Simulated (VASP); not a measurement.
```xyz
3
Lattice="2.1624 -3.7454 0.0000 2.1624 3.7454 0.0000 0.0000 0.0000 6.9972" Properties=species:S:1:pos:R:3 pbc="T T T"
Cd     0.0000     0.0000     0.0000
I      2.1624     1.2485     1.7423
I      2.1624    -1.2485     5.2549
```

The base run (VASP): PBE GGA, plane waves, VASP's PBE PAW potentials (set 64). Run with 400 eV cut-off, 5×5×3 Γ-centred mesh, Gaussian smearing of 0.050 eV, potentials Cd I.

The base run took about 20 core-seconds. The timings are rough (shared machines, no repeats); factors under 2 mean little.

Pressures at a finite cut-off, here 400 eV, hold a Pulay part. The rows that change only ENCUT show its size.

```
setting                                      cost over the base run  electronic steps  bands  pressure (GPa)
-------------------------------------------  ----------------------  ----------------  -----  --------------
base run                                                  reference                12     17           -0.11
ENCUT = 520                                    within a factor of 2                12     17            0.08
ENCUT = 800                                           about 2 times                12     17            0.09
ENCUT = 800, POTCAR Cd_sv_GW I (PBE.64 set)           about 4 times                13     21           -0.05
```

Left out are runs that failed, have no time on record or changed the cell.

The compound is CdI2 in the 1T layered structure. The cell was not relaxed at this level.
